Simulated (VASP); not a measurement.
OSZICAR of a VASP run on B₃₂CN₃₁:

**OSZICAR**
```
       N       E                     dE             d eps       ncg     rms          rms(c)
DAV:   1     0.172616478548E+04    0.17262E+04   -0.13417E+05   636   0.134E+03
DAV:   2    -0.471972924231E+03   -0.21981E+04   -0.21068E+04   834   0.348E+02
DAV:   3    -0.591851780696E+03   -0.11988E+03   -0.11899E+03   760   0.876E+01
DAV:   4    -0.593760625657E+03   -0.19088E+01   -0.19056E+01   744   0.120E+01
DAV:   5    -0.593793710263E+03   -0.33085E-01   -0.33049E-01   752   0.139E+00    0.363E+01
RMM:   6    -0.568294108025E+03    0.25500E+02   -0.68514E+01   636   0.180E+01    0.183E+01
RMM:   7    -0.567459679954E+03    0.83443E+00   -0.28133E+01   636   0.112E+01    0.110E+01
RMM:   8    -0.568356826582E+03   -0.89715E+00   -0.19805E+01   636   0.956E+00    0.767E+00
RMM:   9    -0.566728213287E+03    0.16286E+01   -0.29100E+00   636   0.456E+00    0.320E+00
RMM:  10    -0.566591995616E+03    0.13622E+00   -0.14578E+00   636   0.256E+00    0.418E-01
RMM:  11    -0.566603371244E+03   -0.11376E-01   -0.98025E-02   636   0.823E-01    0.229E-01
RMM:  12    -0.566608082166E+03   -0.47109E-02   -0.56737E-02   636   0.485E-01    0.324E-01
RMM:  13    -0.566607690437E+03    0.39173E-03   -0.58555E-03   642   0.197E-01    0.272E-01
RMM:  14    -0.566606210734E+03    0.14797E-02   -0.34276E-03   636   0.132E-01    0.895E-02
RMM:  15    -0.566606196359E+03    0.14375E-04   -0.17308E-03   636   0.906E-02    0.242E-02
RMM:  16    -0.566606205433E+03   -0.90738E-05   -0.85982E-05   569   0.263E-02
   1 F= -.56660621E+03 E0= -.56659407E+03  d E =-.566606E+03  mag=     1.0000
       N       E                     dE             d eps       ncg     rms          rms(c)
DAV:   1    -0.565962865188E+03    0.64333E+00   -0.53383E+02   680   0.653E+01    0.699E+00
RMM:   2    -0.566648799891E+03   -0.68593E+00   -0.11501E+01   636   0.937E+00    0.271E+00
RMM:   3    -0.566627582838E+03    0.21217E-01   -0.14741E+00   638   0.331E+00    0.208E+00
RMM:   4    -0.566611047217E+03    0.16536E-01   -0.26154E-01   637   0.130E+00    0.101E+00
RMM:   5    -0.566612836515E+03   -0.17893E-02   -0.46551E-02   637   0.595E-01    0.362E-01
RMM:   6    -0.566614037058E+03   -0.12005E-02   -0.12422E-02   640   0.257E-01    0.138E-01
RMM:   7    -0.566614275865E+03   -0.23881E-03   -0.28801E-03   668   0.113E-01    0.603E-02
RMM:   8    -0.566614293356E+03   -0.17491E-04   -0.39750E-04   644   0.448E-02    0.370E-02
RMM:   9    -0.566614296014E+03   -0.26581E-05   -0.81702E-05   535   0.210E-02
   2 F= -.56661430E+03 E0= -.56661429E+03  d E =-.809058E-02  mag=     1.0000
       N       E                     dE             d eps       ncg     rms          rms(c)
DAV:   1    -0.567523586258E+03   -0.90929E+00   -0.13088E+02   643   0.324E+01    0.272E+00
RMM:   2    -0.567647506076E+03   -0.12392E+00   -0.24262E+00   636   0.430E+00    0.130E+00
RMM:   3    -0.567638757071E+03    0.87490E-02   -0.32670E-01   636   0.154E+00    0.791E-01
RMM:   4    -0.567637305236E+03    0.14518E-02   -0.55894E-02   640   0.592E-01    0.367E-01
RMM:   5    -0.567637667742E+03   -0.36251E-03   -0.78781E-03   636   0.249E-01    0.156E-01
RMM:   6    -0.567637894189E+03   -0.22645E-03   -0.22584E-03   645   0.108E-01    0.591E-02
RMM:   7    -0.567637939160E+03   -0.44971E-04   -0.44967E-04   665   0.440E-02    0.275E-02
RMM:   8    -0.567637940949E+03   -0.17889E-05   -0.62759E-05   503   0.182E-02
   3 F= -.56763794E+03 E0= -.56763765E+03  d E =-.103174E+01  mag=     1.0000
       N       E                     dE             d eps       ncg     rms          rms(c)
DAV:   1    -0.567656912088E+03   -0.18973E-01   -0.34507E+01   688   0.167E+01    0.148E+00
RMM:   2    -0.567685951057E+03   -0.29039E-01   -0.65457E-01   636   0.226E+00    0.740E-01
RMM:   3    -0.567684786079E+03    0.11650E-02   -0.82541E-02   639   0.782E-01    0.476E-01
RMM:   4    -0.567683017701E+03    0.17684E-02   -0.19513E-02   636   0.328E-01    0.204E-01
RMM:   5    -0.567683162114E+03   -0.14441E-03   -0.33156E-03   648   0.142E-01    0.865E-02
RMM:   6    -0.567683205733E+03   -0.43619E-04   -0.73487E-04   662   0.592E-02    0.409E-02
RMM:   7    -0.567683222963E+03   -0.17230E-04   -0.12384E-04   613   0.254E-02    0.142E-02
RMM:   8    -0.567683223985E+03   -0.10224E-05   -0.21088E-05   418   0.960E-03
   4 F= -.56768322E+03 E0= -.56768322E+03  d E =-.452830E-01  mag=     1.0000
       N       E                     dE             d eps       ncg     rms          rms(c)
DAV:   1    -0.567735758131E+03   -0.52535E-01   -0.62830E+00   728   0.714E+00    0.614E-01
RMM:   2    -0.567741045008E+03   -0.52869E-02   -0.11812E-01   636   0.956E-01    0.312E-01
RMM:   3    -0.567740855330E+03    0.18968E-03   -0.14961E-02   639   0.332E-01    0.197E-01
RMM:   4    -0.567740561802E+03    0.29353E-03   -0.36130E-03   636   0.140E-01    0.804E-02
RMM:   5    -0.567740593580E+03   -0.31777E-04   -0.59221E-04   651   0.590E-02    0.358E-02
RMM:   6    -0.567740599172E+03   -0.55923E-05   -0.12496E-04   611   0.247E-02    0.167E-02
RMM:   7    -0.567740602242E+03   -0.30693E-05   -0.21289E-05   420   0.107E-02
   5 F= -.56774060E+03 E0= -.56774060E+03  d E =-.102661E+00  mag=     1.0000
       N       E                     dE             d eps       ncg     rms          rms(c)
DAV:   1    -0.567765575785E+03   -0.24977E-01   -0.65909E+00   728   0.729E+00    0.641E-01
RMM:   2    -0.567769513068E+03   -0.39373E-02   -0.11177E-01   636   0.922E-01    0.313E-01
RMM:   3    -0.567769384823E+03    0.12825E-03   -0.14406E-02   638   0.321E-01    0.197E-01
RMM:   4    -0.567769129295E+03    0.25553E-03   -0.36380E-03   636   0.139E-01    0.741E-02
RMM:   5    -0.567769174511E+03   -0.45216E-04   -0.73569E-04   666   0.591E-02    0.347E-02
RMM:   6    -0.567769180379E+03   -0.58682E-05   -0.11196E-04   586   0.234E-02    0.159E-02
RMM:   7    -0.567769182952E+03   -0.25733E-05   -0.21652E-05   419   0.107E-02
   6 F= -.56776918E+03 E0= -.56776915E+03  d E =-.285807E-01  mag=     1.0000
       N       E                     dE             d eps       ncg     rms          rms(c)
DAV:   1    -0.567769576898E+03   -0.39652E-03   -0.79933E-02   728   0.802E-01    0.713E-02
RMM:   2    -0.567769621210E+03   -0.44312E-04   -0.13644E-03   636   0.102E-01    0.351E-02
RMM:   3    -0.567769618765E+03    0.24446E-05   -0.17565E-04   638   0.354E-02    0.217E-02
RMM:   4    -0.567769615285E+03    0.34800E-05   -0.45435E-05   479   0.153E-02
   7 F= -.56776962E+03 E0= -.56776959E+03  d E =-.290130E-01  mag=     1.0000
       N       E                     dE             d eps       ncg     rms          rms(c)
DAV:   1    -0.567775832887E+03   -0.62141E-02   -0.18307E+00   712   0.383E+00    0.317E-01
RMM:   2    -0.567776460893E+03   -0.62801E-03   -0.28405E-02   636   0.462E-01    0.160E-01
RMM:   3    -0.567776410854E+03    0.50039E-04   -0.39107E-03   639   0.164E-01    0.101E-01
RMM:   4    -0.567776352570E+03    0.58284E-04   -0.99332E-04   637   0.710E-02    0.406E-02
RMM:   5    -0.567776363625E+03   -0.11055E-04   -0.19061E-04   648   0.305E-02    0.190E-02
RMM:   6    -0.567776365563E+03   -0.19387E-05   -0.31328E-05   433   0.121E-02
   8 F= -.56777637E+03 E0= -.56777635E+03  d E =-.675028E-02  mag=     1.0000
       N       E                     dE             d eps       ncg     rms          rms(c)
DAV:   1    -0.567776635858E+03   -0.27223E-03   -0.52227E-02   728   0.648E-01    0.533E-02
RMM:   2    -0.567776652738E+03   -0.16880E-04   -0.80012E-04   636   0.776E-02    0.268E-02
RMM:   3    -0.567776650764E+03    0.19740E-05   -0.10990E-04   619   0.275E-02    0.168E-02
RMM:   4    -0.567776648751E+03    0.20135E-05   -0.27445E-05   421   0.119E-02
   9 F= -.56777665E+03 E0= -.56777663E+03  d E =-.703347E-02  mag=     1.0000
       N       E                     dE             d eps       ncg     rms          rms(c)
DAV:   1    -0.567777973345E+03   -0.13226E-02   -0.42875E-01   728   0.187E+00    0.141E-01
RMM:   2    -0.567778277171E+03   -0.30383E-03   -0.63678E-03   636   0.224E-01    0.716E-02
RMM:   3    -0.567778274813E+03    0.23578E-05   -0.10202E-03   639   0.828E-02    0.348E-02
RMM:   4    -0.567778283807E+03   -0.89935E-05   -0.19337E-04   645   0.316E-02    0.179E-02
RMM:   5    -0.567778285561E+03   -0.17542E-05   -0.33566E-05   444   0.132E-02
  10 F= -.56777829E+03 E0= -.56777827E+03  d E =-.163681E-02  mag=     1.0000
       N       E                     dE             d eps       ncg     rms          rms(c)
DAV:   1    -0.567778350400E+03   -0.66594E-04   -0.13759E-02   728   0.336E-01    0.252E-02
RMM:   2    -0.567778359556E+03   -0.91561E-05   -0.19757E-04   636   0.396E-02    0.128E-02
RMM:   3    -0.567778358940E+03    0.61588E-06   -0.30051E-05   450   0.145E-02    0.629E-03
RMM:   4    -0.567778359085E+03   -0.14448E-06   -0.49212E-06   370   0.531E-03
  11 F= -.56777836E+03 E0= -.56777835E+03  d E =-.171033E-02  mag=     1.0000
       N       E                     dE             d eps       ncg     rms          rms(c)
DAV:   1    -0.567778629826E+03   -0.27089E-03   -0.74383E-02   728   0.785E-01    0.573E-02
RMM:   2    -0.567778698431E+03   -0.68605E-04   -0.11431E-03   636   0.949E-02    0.298E-02
RMM:   3    -0.567778700182E+03   -0.17517E-05   -0.17079E-04   639   0.339E-02    0.167E-02
RMM:   4    -0.567778700469E+03   -0.28634E-06   -0.35325E-05   448   0.136E-02
  12 F= -.56777870E+03 E0= -.56777868E+03  d E =-.341384E-03  mag=     1.0000
```

Q: Which electronic solver shows in the log?

A: It is blocked Davidson (ALGO = Normal, or the opening steps of other solvers) and then RMM-DIIS (ALGO = Fast or VeryFast). The INCAR had ALGO = Fast.

Q: How was spin treated?

A: Collinear spin (ISPIN = 2): the summary line carries one mag value, 1.00 μB in the cell.

Q: Can the final energy be trusted as converged?

A: Self-consistency was reached. It stopped with EDIFF = 1E-5, NELM = 100, NSW = 60 and EDIFFG = -0.03 after 12 ionic steps (PBE GGA, plane waves, VASP's PBE PAW potentials (set 64)).  The cell is charged, with a uniform compensating background. The supercell is sampled at Γ alone, which is coarse: total energies, pressure and levels can be off, energies of defects by several tenths of an eV.

The cell is a supercell with a defect, built from BN (zinc blende): C_N, charge +2. The total moment is imposed (NUPDOWN), so this need not be the lowest spin state.
